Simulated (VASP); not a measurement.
Calculation: r2SCAN meta-GGA, VASP's PBE PAW potentials (set 64) (plane waves; VASP).

Input for VASP

**INCAR**
```
LMAXMIX = 4   # l cut-off of mixed one-centre charges
SIGMA = 0.1
ISIF = 2   # forces and stress, cell fixed
ALGO = Normal   # blocked Davidson
NELM = 100   # most electronic steps
SYSTEM = Rb
EDIFF = 1E-7
ISMEAR = 1
LASPH = .TRUE.   # aspherical one-centre terms
ENCUT = 480
LMIXTAU = .TRUE.
PREC = Accurate
LREAL = .FALSE.
METAGGA = R2SCAN
LCHARG = .FALSE.
LWAVE = .FALSE.
```

### POSCAR
```
Rb
1.0
 -2.7875749021   2.8737885589   2.7875749021
  2.7875749021  -2.8737885589   2.7875749021
  2.7875749021   2.8737885589  -2.7875749021
Rb
1
direct
  0.0000000000   0.0000000000   0.0000000000
```

File KPOINTS:
```
kpoints
0
Gamma
  8 8 8
0 0 0
```

POTCAR, in this order: Rb_sv (PBE.64 set). Program: vasp_std.

Output

**OUTCAR**
```
 ion  position               nearest neighbor table
   1  0.000  0.000  0.000-
  LATTYP: Found a body centered tetragonal cell.
 ALAT       =     5.5751498042
 C/A-ratio  =     1.0309278351
 Subroutine PRICEL returns:
 Original cell was already a primitive cell.
 Subroutine GETGRP returns: Found 16 space group operations
The static configuration has the point symmetry D_4h.
The dynamic configuration has the point symmetry D_4h.
 Subroutine INISYM returns: Found 16 space group operations
 Subroutine IBZKPT returns following result:
 Found     59 irreducible k-points:

 Following reciprocal coordinates:
            Coordinates               Weight
  0.000000  0.000000  0.000000      1.000000
  0.125000  0.000000  0.000000      8.000000
  0.250000  0.000000  0.000000      8.000000
  0.375000 -0.000000  0.000000      8.000000
  0.500000  0.000000  0.000000      4.000000
  0.000000  0.125000  0.000000      4.000000
  0.125000  0.125000  0.000000     16.000000
  0.250000  0.125000  0.000000     16.000000
  0.375000  0.125000  0.000000     16.000000
  0.500000  0.125000  0.000000     16.000000
 -0.375000  0.125000 -0.000000     16.000000
 -0.250000  0.125000  0.000000      8.000000
  0.000000  0.250000  0.000000      4.000000
  0.125000  0.250000  0.000000     16.000000
  0.250000  0.250000  0.000000     16.000000
  0.375000  0.250000  0.000000     16.000000
  0.500000  0.250000  0.000000      8.000000
  0.000000  0.375000  0.000000      4.000000
  0.125000  0.375000  0.000000     16.000000
  0.250000  0.375000  0.000000      8.000000
  0.000000  0.500000  0.000000      2.000000
  0.125000  0.125000  0.125000      8.000000
  0.250000  0.125000  0.125000     16.000000
  0.375000  0.125000  0.125000      8.000000
 -0.125000  0.125000  0.125000      4.000000
  0.125000  0.250000  0.125000      8.000000
  0.250000  0.250000  0.125000     16.000000
  0.375000  0.250000  0.125000      8.000000
 -0.250000  0.250000  0.125000      8.000000
 -0.125000  0.250000  0.125000      8.000000
  0.125000  0.375000  0.125000      4.000000
 -0.375000  0.375000  0.125000      8.000000
 -0.250000  0.375000  0.125000     16.000000
 -0.125000  0.375000  0.125000      8.000000
  0.500000  0.500000  0.125000      8.000000
 -0.375000  0.500000  0.125000     16.000000
 -0.250000  0.500000  0.125000     16.000000
 -0.125000  0.500000  0.125000      4.000000
  0.375000 -0.375000  0.125000      8.000000
  0.500000 -0.375000  0.125000     16.000000
   k-points           NKPTS =     59   k-points in BZ     NKDIM =     59   number of bands    NBANDS=      8
   number of dos      NEDOS =    301   number of ions     NIONS =      1
   total plane-waves  NPLWV =  46656
   dimension x,y,z NGX =    36 NGY =   36 NGZ =   36
   dimension x,y,z NGXF=    72 NGYF=   72 NGZF=   72
   ions per type =               1
   PREC   = accura    normal or accurate (medium, high low for compatibility)
   ISTART =      0    job   : 0-new  1-cont  2-samecut
   ICHARG =      2    charge: 1-file 2-atom 10-const
   ISPIN  =      1    spin polarized calculation?
   LNONCOLLINEAR =      F non collinear calculations
   LSORBIT =      F    spin-orbit coupling
   INIWAV =      1    electr: 0-lowe 1-rand  2-diag
   ENCUT  =  480.0 eV  35.28 Ry    5.94 a.u.   8.71  8.71  8.71*2*pi/ulx,y,z
   NELM   =    100;   NELMIN=  2; NELMDL= -5     # of ELM steps
   EDIFF  = 0.1E-06   stopping-criterion for ELM
   LREAL  =      F    real-space projection
   NLSPLINE    = F    spline interpolate recip. space projectors
   LMAXMIX     =    4 max onsite mixed and CHGCAR
...
```

**OSZICAR**
```
       N       E                     dE             d eps       ncg     rms          rms(c)
DAV:   1     0.326176997550E+02    0.32618E+02   -0.34170E+03   944   0.807E+02
DAV:   2    -0.140987230187E+02   -0.46716E+02   -0.45226E+02  1032   0.144E+02
DAV:   3    -0.169319944501E+02   -0.28333E+01   -0.28136E+01  1256   0.412E+01
DAV:   4    -0.170270201953E+02   -0.95026E-01   -0.94840E-01  1560   0.616E+00
DAV:   5    -0.170278493431E+02   -0.82915E-03   -0.82907E-03  1504   0.397E-01    0.993E-01
DAV:   6    -0.144993955063E+02    0.25285E+01   -0.12453E+00   944   0.589E+00    0.814E-01
DAV:   7    -0.136292166424E+02    0.87018E+00   -0.23406E-01   944   0.504E+00    0.644E-01
DAV:   8    -0.140270357841E+02   -0.39782E+00   -0.82880E-02  1008   0.340E+00    0.417E-01
DAV:   9    -0.136763484348E+02    0.35069E+00   -0.50299E-02   952   0.244E+00    0.115E-01
DAV:  10    -0.139101166348E+02   -0.23377E+00   -0.23874E-01  1048   0.473E+00    0.108E-01
DAV:  11    -0.139109841295E+02   -0.86749E-03   -0.42873E-03  1648   0.550E-01    0.121E-01
DAV:  12    -0.139169500185E+02   -0.59659E-02   -0.39787E-04  1152   0.255E-01    0.121E-01
DAV:  13    -0.139182980095E+02   -0.13480E-02   -0.29833E-04  1264   0.248E-01    0.128E-01
DAV:  14    -0.139209418550E+02   -0.26438E-02   -0.73838E-03   944   0.130E+00    0.141E-01
DAV:  15    -0.139225543427E+02   -0.16125E-02   -0.32587E-04  1360   0.254E-01    0.132E-01
DAV:  16    -0.139077646825E+02    0.14790E-01   -0.39058E-02   944   0.245E+00    0.868E-02
DAV:  17    -0.139082691714E+02   -0.50449E-03   -0.80318E-04  1336   0.310E-01    0.103E-01
DAV:  18    -0.139093047656E+02   -0.10356E-02   -0.80520E-04   944   0.392E-01    0.805E-02
DAV:  19    -0.139090891306E+02    0.21564E-03   -0.44910E-04   992   0.257E-01    0.713E-02
DAV:  20    -0.139092143212E+02   -0.12519E-03   -0.32391E-05  1464   0.709E-02    0.536E-02
DAV:  21    -0.139099682216E+02   -0.75390E-03   -0.21558E-03   944   0.653E-01    0.371E-02
DAV:  22    -0.139092586740E+02    0.70955E-03   -0.14377E-03   944   0.363E-01    0.339E-02
DAV:  23    -0.139093671367E+02   -0.10846E-03   -0.22235E-05  1464   0.439E-02    0.297E-02
DAV:  24    -0.139094054249E+02   -0.38288E-04   -0.34917E-04   944   0.192E-01    0.191E-02
DAV:  25    -0.139094298326E+02   -0.24408E-04   -0.39538E-05   944   0.649E-02    0.685E-03
DAV:  26    -0.139094280307E+02    0.18019E-05   -0.73029E-06  1224   0.335E-02    0.747E-03
DAV:  27    -0.139094359197E+02   -0.78891E-05   -0.93578E-07  1032   0.109E-02    0.656E-03
DAV:  28    -0.139094213510E+02    0.14569E-04   -0.40604E-05   944   0.528E-02    0.447E-03
DAV:  29    -0.139094242918E+02   -0.29409E-05   -0.43815E-06  1136   0.296E-02    0.271E-03
DAV:  30    -0.139094246002E+02   -0.30836E-06   -0.80579E-07   984   0.129E-02    0.199E-03
DAV:  31    -0.139094229456E+02    0.16546E-05   -0.54940E-07  1056   0.923E-03    0.894E-04
DAV:  32    -0.139094215141E+02    0.14315E-05   -0.66495E-07  1000   0.726E-03    0.633E-04
DAV:  33    -0.139094213181E+02    0.19600E-06   -0.17541E-07  1072   0.451E-03    0.679E-04
DAV:  34    -0.139094213234E+02   -0.53069E-08   -0.90907E-08  1024   0.493E-03
   1 F= -.13909421E+02 E0= -.13909158E+02  d E =-.788804E-03
```

File OUTCAR:
```
------------------------ aborting loop because EDIFF is reached ----------------------------------------
  FORCE on cell =-STRESS in cart. coord.  units (eV):
  Direction    XX          YY          ZZ          XY          YZ          ZX
  --------------------------------------------------------------------------------------
  Total        0.0888566      0.1357507      0.0888566      0.0000000     -0.0000000      0.0000000
  in kB        1.5937953      2.4349198      1.5937953      0.0000000     -0.0000000      0.0000000
  external PRESSURE =       1.8741701 kB  Pullay stress =       0.0000000 kB
  volume of cell :       89.32
      direct lattice vectors                 reciprocal lattice vectors
    -2.787574902  2.873788559  2.787574902     0.000000000  0.173986356  0.179367378
     2.787574902 -2.873788559  2.787574902     0.179367378  0.000000000  0.179367378
     2.787574902  2.873788559 -2.787574902     0.179367378  0.173986356  0.000000000
 POSITION                                       TOTAL-FORCE (eV/Angst)
 -----------------------------------------------------------------------------------
      0.00000      0.00000      0.00000         0.000000      0.000000      0.000000
 -----------------------------------------------------------------------------------
    total drift:                               -0.000000     -0.000000      0.000000
  FREE ENERGIE OF THE ION-ELECTRON SYSTEM (eV)
  ---------------------------------------------------
  free  energy   TOTEN  =       -13.9094213234 eV

  energy  without entropy=      -13.9086325199  energy(sigma->0) =      -13.90915839
```
(Selected blocks of OUTCAR.)

OUTCAR:
```
 val. band max:        0.1487411725   @ k =   0.3750  -0.3750   0.2500

 cond. band min:       0.1902149196   @ k =   0.5000   0.1250   0.0000


 Fermi energy:         0.1588427298

 k-point     1 :       0.0000    0.0000    0.0000
  band No.  band energies     occupation
      1     -29.9553      2.00000
      2     -13.4430      2.00000
      3     -13.4430      2.00000
      4     -13.4426      2.00000
      5      -2.0013      2.00000
      6       4.1908      0.00000
      7       4.1908      0.00000
      8       4.3567      0.00000

 k-point     2 :       0.1250    0.0000    0.0000
  band No.  band energies     occupation
      1     -29.9546      2.00000
      2     -13.4585      2.00000
      3     -13.4478      2.00000
      4     -13.4428      2.00000
      5      -1.8056      2.00000
      6       3.8058      0.00000
      7       3.9909      0.00000
      8       4.4650      0.00000

 k-point     3 :       0.2500    0.0000    0.0000
  band No.  band energies     occupation
      1     -29.9529      2.00000
      2     -13.4959      2.00000
      3     -13.4594      2.00000
      4     -13.4427      2.00000
      5      -1.2458      2.00000
      6       2.7771      0.00000
      7       3.5235      0.00000
      8       4.9900      0.00000

 k-point     4 :       0.3750   -0.0000    0.0000
  band No.  band energies     occupation
      1     -29.9511      2.00000
      2     -13.5326      2.00000
      3     -13.4709      2.00000
      4     -13.4426      2.00000
      5      -0.4035      2.00000
      6       1.7102     -0.00000
      7       3.1740      0.00000
      8       5.0148      0.00000

 k-point     5 :       0.5000    0.0000    0.0000
  band No.  band energies     occupation
      1     -29.9504      2.00000
      2     -13.5475      2.00000
      3     -13.4757      2.00000
      4     -13.4425      2.00000
      5       0.4424     -0.00046
      6       0.8194     -0.00000
      7       3.0502      0.00000
...
```

The compound is Rb in the bcc structure. This cell was compressed on purpose by 3% along x and z, with y held fixed. Rb is a metal: the space between the printed band edges only reflects the coarse 8 × 8 × 8 mesh. The pressure comes out higher along y, which wasn't compressed, than along x. A mechanically stable cubic crystal should show the reverse, so the difference between the two can't be trusted on such a mesh, and shouldn't be used for elastic constants.
